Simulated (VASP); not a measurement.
Output of a VASP run:

OUTCAR:
```
 ion  position               nearest neighbor table
   1  0.000  0.500  0.500-   4 2.66   4 2.66   3 2.67   2 2.67   2 2.67   3 2.67   2 2.67   3 2.67
                             3 2.67   2 2.67   4 2.68   4 2.68
   2  0.500  0.000  0.500-   3 2.66   3 2.66   1 2.67   4 2.67   1 2.67   4 2.67   1 2.67   4 2.67
                             4 2.67   1 2.67   3 2.68   3 2.68
   3  0.500  0.500  0.000-   2 2.66   2 2.66   1 2.67   1 2.67   4 2.67   4 2.67   1 2.67   4 2.67
                             1 2.67   4 2.67   2 2.68   2 2.68
   4  0.000  0.000  0.000-   1 2.66   1 2.66   2 2.67   2 2.67   3 2.67   3 2.67   2 2.67   3 2.67
                             2 2.67   3 2.67   1 2.68   1 2.68
  LATTYP: Found a base centered orthorhombic cell.
 ALAT       =     5.3288315760
 B/A-ratio  =     1.0050125313
 C/A-ratio  =     0.7088789786
 Subroutine PRICEL returns:
 Original cell was already a primitive cell.
 Subroutine GETGRP returns: Found  8 space group operations
The static configuration has the point symmetry D_2h.
The dynamic configuration has the point symmetry D_2h.
 Subroutine INISYM returns: Found  8 space group operations
 Subroutine IBZKPT returns following result:
 Found    105 irreducible k-points:

 Following reciprocal coordinates:
            Coordinates               Weight
  0.000000  0.000000  0.000000      1.000000
  0.125000  0.000000  0.000000      2.000000
  0.250000  0.000000  0.000000      2.000000
  0.375000  0.000000  0.000000      2.000000
  0.500000  0.000000  0.000000      1.000000
  0.000000  0.125000  0.000000      4.000000
  0.125000  0.125000  0.000000      8.000000
  0.250000  0.125000  0.000000      8.000000
  0.375000  0.125000  0.000000      8.000000
  0.500000  0.125000  0.000000      4.000000
  0.000000  0.250000  0.000000      4.000000
  0.125000  0.250000  0.000000      8.000000
  0.250000  0.250000  0.000000      8.000000
  0.375000  0.250000  0.000000      8.000000
  0.500000  0.250000  0.000000      4.000000
  0.000000  0.375000  0.000000      4.000000
  0.125000  0.375000  0.000000      8.000000
  0.250000  0.375000  0.000000      8.000000
  0.375000  0.375000  0.000000      8.000000
  0.500000  0.375000  0.000000      4.000000
  0.000000  0.500000  0.000000      2.000000
  0.125000  0.500000  0.000000      4.000000
  0.250000  0.500000  0.000000      4.000000
  0.375000  0.500000  0.000000      4.000000
  0.500000  0.500000  0.000000      2.000000
  0.000000  0.125000  0.125000      2.000000
  0.125000  0.125000  0.125000      4.000000
  0.250000  0.125000  0.125000      4.000000
  0.375000  0.125000  0.125000      4.000000
  0.500000  0.125000  0.125000      2.000000
  0.000000  0.250000  0.125000      4.000000
  0.125000  0.250000  0.125000      8.000000
  0.250000  0.250000  0.125000      8.000000
  0.375000  0.250000  0.125000      8.000000
  0.500000  0.250000  0.125000      4.000000
  0.000000  0.375000  0.125000      4.000000
  0.125000  0.375000  0.125000      8.000000
  0.250000  0.375000  0.125000      8.000000
  0.375000  0.375000  0.125000      8.000000
  0.500000  0.375000  0.125000      4.000000
   k-points           NKPTS =    105   k-points in BZ     NKDIM =    105   number of bands    NBANDS=     26
   number of dos      NEDOS =    301   number of ions     NIONS =      4
   total plane-waves  NPLWV =  21952
   dimension x,y,z NGX =    28 NGY =   28 NGZ =   28
   dimension x,y,z NGXF=    56 NGYF=   56 NGZF=   56
   ions per type =               3   1
   PREC   = accura    normal or accurate (medium, high low for compatibility)
   ISTART =      0    job   : 0-new  1-cont  2-samecut
   ICHARG =      2    charge: 1-file 2-atom 10-const
   ISPIN  =      1    spin polarized calculation?
   LNONCOLLINEAR =      F non collinear calculations
   LSORBIT =      F    spin-orbit coupling
   INIWAV =      1    electr: 0-lowe 1-rand  2-diag
   ENCUT  =  480.0 eV  35.28 Ry    5.94 a.u.   6.75  6.75  6.75*2*pi/ulx,y,z
   NELM   =    100;   NELMIN=  2; NELMDL= -5     # of ELM steps
   EDIFF  = 0.1E-06   stopping-criterion for ELM
...
```

OSZICAR:
```
       N       E                     dE             d eps       ncg     rms          rms(c)
DAV:   1     0.346033516849E+03    0.34603E+03   -0.19684E+04  5652   0.255E+03
DAV:   2     0.161230824822E+02   -0.32991E+03   -0.32069E+03  5482   0.430E+02
DAV:   3    -0.161054861782E+02   -0.32229E+02   -0.30648E+02  6944   0.171E+02
DAV:   4    -0.171836845982E+02   -0.10782E+01   -0.10705E+01  7342   0.344E+01
DAV:   5    -0.171975599813E+02   -0.13875E-01   -0.13867E-01  7758   0.325E+00    0.152E+01
DAV:   6    -0.157620564358E+02    0.14355E+01   -0.27106E+01  6212   0.117E+02    0.749E+00
DAV:   7    -0.146072583908E+02    0.11548E+01   -0.70074E+00  6566   0.866E+01    0.472E+00
DAV:   8    -0.146060503729E+02    0.12080E-02   -0.47461E-01  7382   0.790E+00    0.322E+00
DAV:   9    -0.146152194431E+02   -0.91691E-02   -0.35012E-01  8404   0.143E+01    0.216E+00
DAV:  10    -0.145782737366E+02    0.36946E-01   -0.16781E-01  8696   0.115E+01    0.143E-01
DAV:  11    -0.145798015526E+02   -0.15278E-02   -0.17909E-02  7626   0.172E+00    0.346E-01
DAV:  12    -0.145793531740E+02    0.44838E-03   -0.15809E-03  7922   0.107E+00    0.673E-02
DAV:  13    -0.145793368629E+02    0.16311E-04   -0.35415E-04  7866   0.175E-01    0.901E-03
DAV:  14    -0.145793367888E+02    0.74157E-07   -0.13783E-05  6516   0.555E-02    0.373E-03
DAV:  15    -0.145793361705E+02    0.61822E-06   -0.31367E-07  4672   0.756E-03    0.423E-03
DAV:  16    -0.145793359531E+02    0.21743E-06   -0.36406E-07  5064   0.977E-03    0.929E-04
DAV:  17    -0.145793359252E+02    0.27915E-07   -0.21018E-07  3908   0.523E-03
   1 F= -.14579336E+02 E0= -.14579092E+02  d E =-.145793E+02
```

OUTCAR:
```
------------------------ aborting loop because EDIFF is reached ----------------------------------------
  FORCE on cell =-STRESS in cart. coord.  units (eV):
  Direction    XX          YY          ZZ          XY          YZ          ZX
  --------------------------------------------------------------------------------------
  Total        0.2442634      0.2415676      0.2415676      0.0000000     -0.0918593      0.0000000
  in kB        7.2603808      7.1802521      7.1802521      0.0000000     -2.7303869      0.0000000
  external PRESSURE =       7.2069617 kB  Pullay stress =       0.0000000 kB
  volume of cell :       53.90
      direct lattice vectors                 reciprocal lattice vectors
     3.777496685  0.000000000  0.000000000     0.264725580  0.000000000  0.000000000
     0.000000000  3.777496685  0.009443742     0.000000000  0.264727234 -0.000661818
     0.000000000  0.009443742  3.777496685     0.000000000 -0.000661818  0.264727234
  FREE ENERGIE OF THE ION-ELECTRON SYSTEM (eV)
  ---------------------------------------------------
  free  energy   TOTEN  =       -14.5793359252 eV

  energy  without entropy=      -14.5786031912  energy(sigma->0) =      -14.57909168

 reached required accuracy - stopping structural energy minimisation
```
(Selected blocks of OUTCAR.)

File POSCAR:
```
Cu3Au
1
    3.7774966849     0.0000000000     0.0000000000
    0.0000000000     3.7774966849     0.0094437417
    0.0000000000     0.0094437417     3.7774966849
Cu Au
3 1
Direct
  0.0000000000   0.5000000000   0.5000000000
  0.5000000000   0.0000000000   0.5000000000
  0.5000000000   0.5000000000   0.0000000000
  0.0000000000   0.0000000000   0.0000000000
```

**Question.** Write an INCAR and KPOINTS that could have produced this output.

**Answer.** One answer among several that fit: the input of the run itself, PBE GGA, plane waves, VASP's PBE PAW potentials (set 64).

### INCAR
```
SYSTEM=Cu3Au
PREC=Accurate; ENCUT=480; LREAL=.FALSE.
LASPH=.TRUE.
EDIFF=1E-7; NELM=100; ALGO=Normal
LMAXMIX=6
ISMEAR=1; SIGMA=0.1
GGA=PE
IBRION=2; NSW=30; ISIF=2
EDIFFG=-0.01
LWAVE=.FALSE.; LCHARG=.FALSE.
```

### KPOINTS
```
Automatic
0
G
8 8 8
```

POTCAR, in this order: Cu Au (PBE.64 set). Program: vasp_std.

The compound is Cu3Au in the L1_2 structure. This cell was strained or had an atom moved on purpose.
